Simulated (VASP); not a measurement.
# Ta4Te6Pt (a cell with a defect) in VASP: a series of runs, part 2 of 2

VASP 6.6.1. Earlier steps stand in the parts before.

## Step 4: Single point, PBE

The input, INCAR:

```
SYSTEM = Ta4Te6Pt
  ALGO = Fast
  EDIFF = 1E-7
  ENCUT = 520
  GGA = PE
  ISIF = 2
  ISMEAR = -1
  LASPH = .TRUE.
  LCHARG = .FALSE.
  LREAL = .FALSE.
  LWAVE = .FALSE.
  NBANDS = 56
  NELM = 100
  PREC = Accurate
  SIGMA = 0.1
```

The input, KPOINTS:

```
k-points
0
G
  4 2 2
  0 0 0
```

The input, POSCAR:

```
Ta4Te6Pt
1.0
    0.0350060000      3.5556760000     -0.0516800000
    0.2502510000     -1.8808740000      7.5496730000
   10.6385960000     -1.6753190000     -0.1424750000
Te Ta Pt
6 4 1
Direct
    0.1928592538      0.2777515257      0.9664448365
    0.8515387770      0.7669082846      0.0189875119
    0.1399742380      0.6416839930      0.7065551696
    0.7954205510      0.3353192325      0.3075572693
    0.4254455891      0.2887517362      0.6238579265
    0.5283729467      0.7903272275      0.3536467216
    0.2522107754      0.0867176303      0.4120336871
    0.8230722240      0.9394005935      0.6258426014
    0.3486620075      0.9903853391      0.8830784453
    0.5613711228      0.9850829123      0.1648724755
    0.3526133329      0.5409522060      0.1897750969
```

Potentials or basis: VASP PAW PBE potentials, release 64 (Te, Ta_pv, Pt).

Started as:

```console
$ cat potpaw_PBE.64/Te/POTCAR potpaw_PBE.64/Ta_pv/POTCAR potpaw_PBE.64/Pt/POTCAR > POTCAR
$ mpirun -np 1 vasp_std > vasp.out
```

OUTCAR:

```text
SYSTEM = Ta4Te6Pt
   EDIFF = 1E-7
   ENCUT = 520
   GGA = PE
   ISIF = 2
   ISMEAR = -1
   LASPH = .TRUE.
   LREAL = .FALSE.
   NELM = 100
   PREC = Accurate

 ion  position               nearest neighbor table
   1  0.193  0.278  0.966-   9 2.67  11 3.14   9 3.29  10 3.41  10 3.61
   2  0.852  0.767  0.019-   9 2.68  10 2.84  11 2.94  10 2.95   9 2.98  11 3.15
   3  0.140  0.642  0.707-   8 2.87   8 3.09   9 3.27   5 3.29   5 3.37
   4  0.795  0.335  0.308-  11 2.64  11 2.67   7 2.69   7 2.91  10 3.07
   5  0.425  0.289  0.624-   7 2.75   8 3.00   3 3.29   3 3.37   8 3.37   9 3.53
   6  0.528  0.790  0.354-  10 2.47  11 2.59   7 2.86   7 3.00   8 3.15
   7  0.252  0.087  0.412-   4 2.69   5 2.75   6 2.86   4 2.91   8 2.96   6 3.00   8 3.20  10 3.23
                            10 3.33
   8  0.823  0.939  0.626-   3 2.87   7 2.96   5 3.00   3 3.09   9 3.09   6 3.15   7 3.20   5 3.37
                             9 3.54
   9  0.349  0.990  0.883-   1 2.67   2 2.68   2 2.98  10 3.02   8 3.09   3 3.27   1 3.29   5 3.53
                             8 3.54
  10  0.561  0.985  0.165-   6 2.47   2 2.84   2 2.95   9 3.02   4 3.07   7 3.23   7 3.33  11 3.35
                             1 3.41   1 3.61
  11  0.353  0.541  0.190-   6 2.59   4 2.64   4 2.67   2 2.94   1 3.14   2 3.15  10 3.35

  LATTYP: Found a triclinic cell.
 ALAT       =     3.5562238483
 B/A-ratio  =     2.1618599113
 C/A-ratio  =     3.0286736527
 COS(alpha) =     0.0101366705
 COS(beta)  =     0.1456058566
 COS(gamma) =     0.2040032921

  Lattice vectors:

 A1 = (  -0.0350060000,  -3.5556760000,   0.0516800000)
 A2 = (  -0.2852570000,  -1.6748020000,  -7.4979930000)
 A3 = (  10.6385960000,  -1.6753190000,  -0.1424750000)

Analysis of symmetry for initial positions (statically):
=====================================================================
 Subroutine PRICEL returns:
 Original cell was already a primitive cell.

 Routine SETGRP: Setting up the symmetry group for a
 triclinic supercell.

 Subroutine GETGRP returns: Found  1 space group operations
 (whereof  1 operations were pure point group operations)
 out of a pool of  2 trial point group operations.

The static configuration has the point symmetry C_1 .

Analysis of symmetry for dynamics (positions and initial velocities):
=====================================================================
 Subroutine PRICEL returns:
 Original cell was already a primitive cell.

 Routine SETGRP: Setting up the symmetry group for a
 triclinic supercell.

 Subroutine GETGRP returns: Found  1 space group operations
 (whereof  1 operations were pure point group operations)
 out of a pool of  2 trial point group operations.

The dynamic configuration has the point symmetry C_1 .

 Subroutine INISYM returns: Found  1 space group operations
 (whereof  1 operations are pure point group operations),
 and found     1 'primitive' translations

----------------------------------------------------------------------------------------

                                     Primitive cell

  volume of cell :     285.1510

  direct lattice vectors                    reciprocal lattice vectors
     0.035006000  3.555676000 -0.051680000     0.045295612  0.281793091  0.068702582
     0.250251000 -1.880874000  7.549673000     0.002080215  0.001910620  0.132863113
[... 74 lines left out ...]
   total plane-waves  NPLWV = 134400
   dimension x,y,z NGX =    28 NGY =   60 NGZ =   80
   dimension x,y,z NGXF=    56 NGYF=  120 NGZF=  160
   ions per type =               6   4   1
   NGX,Y,Z   is equivalent  to a cutoff of  13.09, 12.81, 12.35 a.u.
   NGXF,Y,Z  is equivalent  to a cutoff of  26.18, 25.63, 24.70 a.u.
 SYSTEM =  Ta4Te6Pt
   PREC   = accura    normal or accurate (medium, high low for compatibility)
   ISTART =      0    job   : 0-new  1-cont  2-samecut
   ICHARG =      2    charge: 1-file 2-atom 10-const
   ISPIN  =      1    spin polarized calculation?
   LNONCOLLINEAR =      F non collinear calculations
   LSORBIT =      F    spin-orbit coupling
   LASPH  =      T    aspherical Exc in radial PAW
   ENCUT  =  520.0 eV  38.22 Ry    6.18 a.u.   6.61 14.47 20.03*2*pi/ulx,y,z
   NELM   =    100;   NELMIN=  2; NELMDL= -5     # of ELM steps
   EDIFF  = 0.1E-06   stopping-criterion for ELM
   LREAL  =      F    real-space projection
   EDIFFG = 0.1E-05   stopping-criterion for IOM
   NSW    =      0    number of steps for IOM
   IBRION =     -1    ionic relax: 0-MD 1-quasi-New 2-CG
   NFREE  =      0    steps in history (QN), initial steepest desc. (CG)
   ISIF   =      2    stress and relaxation
   ISYM   =      2    0-nonsym 1-usesym 2-fastsym
   POTIM  = 0.5000    time-step for ionic-motion
   TEBEG  =    0.0;   TEEND  =   0.0 temperature during run
   PSTRESS=    0.0 pullay stress
   NELECT =      90.0000    total number of electrons
   NUPDOWN=      -1.0000    fix difference up-down
   EMIN   =  10.00;   EMAX   =-10.00  energy-range for DOS
   EFERMI =   0.00;   METHOD = LEGACY
   ISMEAR =    -1;   SIGMA  =   0.10  broadening in eV -4-tet -1-fermi 0-gaus
   EFERMI_NEDOS =   21; number of points for ismear=-14 and -15
   IALGO  =     68    algorithm
   IMIX   =      4    mixing-type and parameters
     AMIX     =   0.40;   BMIX     =  1.00
     AMIX_MAG =   1.60;   BMIX_MAG =  1.00
  volume/ion in A,a.u.               =      25.92       174.94
  Fermi-wavevector in a.u.,A,eV,Ry     =   1.114630  2.106345 16.903878  1.242400
  Thomas-Fermi vector in A             =   2.251227
   LORBIT       =      0    0 simple, 1 ext, 2 COOP (PROOUT), +10 PAW based schemes
   GGA     = PE    functional components
   LHFCALC =     F    Hartree Fock is set to
   AEXX    =    0.0000 exact exchange contribution
   IVDW    =     0    specifies the selected vdW correction
   LEPSILON=     F    determine dielectric tensor
   LRPA    =     F    only Hartree local field effects (RPA)
 non-spin polarized calculation
 RMM-DIIS sequential band-by-band and
  energy-cutoff  :      520.00
  volume of cell :      285.15
 maximum number of plane-waves:      7710
 NGX is ok and might be reduce to    28
   NGX = 13   NGY = 29   NGZ = 41

 number of electron      90.0000000 magnetization

 Free energy of the ion-electron system (eV)
  ---------------------------------------------------
  ext. energy  EPLUGINS =         0.00000000
  ---------------------------------------------------
  free energy    TOTEN  =       -70.47370171 eV

  energy without entropy =      -70.24287483  energy(sigma->0) =      -70.35828827

 E-fermi :   6.6272     XC(G=0): -10.3675

 val. band max:        6.6143980722   @ k =   0.2500   0.0000   0.5000
 cond. band min:       6.6273961442   @ k =   0.0000   0.0000   0.5000
 fundamental gap:      0.0129980721
 Fermi energy:         6.6272272258

 k-point     1 :       0.0000    0.0000    0.0000
  band No.  band energies     occupation
      1     -28.5798      2.00000
      2     -28.5730      2.00000
      3     -28.4819      2.00000
      4     -28.4231      2.00000
      5     -28.3641      2.00000
      6     -28.3310      2.00000
[... 697 lines left out ...]
     55       9.0699      0.00000
     56       9.3895      0.00000

------------------------ aborting loop because EDIFF is reached ----------------------------------------

  FORCE on cell =-STRESS in cart. coord.  units (eV):
  Direction    XX          YY          ZZ          XY          YZ          ZX
  --------------------------------------------------------------------------------------
  -------------------------------------------------------------------------------------
  Total       -2.4378504     -3.6129266     -4.2482860     -3.3894185      1.3784905     -5.7231592
  in kB      -13.6975461    -20.2999448    -23.8698377    -19.0441201      7.7453223    -32.1567052
  external PRESSURE =     -19.2891095 kB  Pullay stress =       0.0000000 kB

 VOLUME and BASIS-vectors are now :
 -----------------------------------------------------------------------------
  energy-cutoff  :      520.00
  volume of cell :      285.15
      direct lattice vectors                 reciprocal lattice vectors
     0.035006000  3.555676000 -0.051680000     0.045295612  0.281793091  0.068702582
     0.250251000 -1.880874000  7.549673000     0.002080215  0.001910620  0.132863113
    10.638596000 -1.675319000 -0.142475000     0.093799389 -0.000972176 -0.003351394

 POSITION                                       TOTAL-FORCE (eV/Angst)
 -----------------------------------------------------------------------------------
     10.35787     -1.45577      1.94927         0.692040     -0.924845     -0.596806
      0.42373      1.55353      5.74319         0.436220     -0.407703     -0.684783
      7.68224     -1.89293      4.73660         0.263067      0.112179      2.246024
      3.38374      1.68231      2.44662        -0.600879      0.677499     -0.857695
      6.72413     -0.07552      2.06911         0.549686      0.073389     -2.100166
      3.97858     -0.20025      5.88902         4.058586      0.226686     -1.335182
      4.41399      0.04339      0.58295        -0.105432     -0.887564     -1.856371
      6.92199      0.11120      6.96046         0.146063     -0.425028      0.510907
      9.65476     -2.10250      7.33325        -1.860160      1.671374      0.548074
      2.02018     -0.13298      7.38455        -2.831816     -0.117567      3.834461
      2.16666     -0.08162      4.03875        -0.747374      0.001580      0.291536
 -----------------------------------------------------------------------------------
    total drift:                               -0.000206     -0.000485     -0.000004

  FREE ENERGIE OF THE ION-ELECTRON SYSTEM (eV)
  ---------------------------------------------------
  free  energy   TOTEN  =       -70.4737017147 eV

  energy  without entropy=      -70.2428748273  energy(sigma->0) =      -70.35828827
```

It took 4.1 min on 1 thread of AMD EPYC 9R45 (Zen 5), shared host; peak memory 0.41 GiB.

Results:

| Property | Result |
| --- | --- |
| Free energy | -70.4737 eV |
| Pressure | -1.9 GPa |
| Largest force | 4.768 eV/Å |
| Band gap on the k mesh | none (metal or under the smearing width) |

Forces in eV/Å, atoms in the order of the input:
```
Te   0.692 -0.925 -0.597
Te   0.436 -0.408 -0.685
Te   0.263  0.112  2.246
Te  -0.601  0.677 -0.858
Te   0.550  0.073 -2.100
Te   4.059  0.227 -1.335
Ta  -0.105 -0.888 -1.856
Ta   0.146 -0.425  0.511
Ta  -1.860  1.671  0.548
Ta  -2.832 -0.118  3.834
Pt  -0.747  0.002  0.292
```

Levels at points of the mesh, in eV from the Fermi level:
| k point | band 43 | band 44 | band 45 | band 46 | band 47 | band 48 |
| --- | --- | --- | --- | --- | --- | --- |
| (0.00, 0.00, 0.00) | -0.23 | -0.04 | 0.21 | 0.33 | 0.50 | 0.78 |
| (0.50, 0.00, 0.00) | -0.74 | -0.67 | -0.19 | -0.04 | 0.41 | 0.70 |
| (0.00, 0.50, 0.00) | -0.25 | -0.12 | 0.12 | 0.35 | 0.58 | 0.71 |
| (0.50, 0.50, 0.00) | -0.73 | -0.65 | -0.31 | -0.04 | 0.46 | 0.68 |
| (0.00, 0.00, 0.50) | -0.17 | 0.00 | 0.03 | 0.39 | 0.60 | 0.78 |
| (0.50, 0.00, 0.50) | -0.76 | -0.60 | -0.36 | -0.06 | 0.25 | 0.80 |
| (0.00, 0.50, 0.50) | -0.30 | -0.16 | 0.05 | 0.19 | 0.66 | 0.75 |
| (0.50, 0.50, 0.50) | -0.85 | -0.62 | -0.21 | 0.21 | 0.39 | 0.74 |

Caveat: the k mesh is coarse (spacing up to 0.46 Å⁻¹), so the values aren't converged. The run has no spin-orbit coupling, so splittings on Pt, Ta, Te are missing.
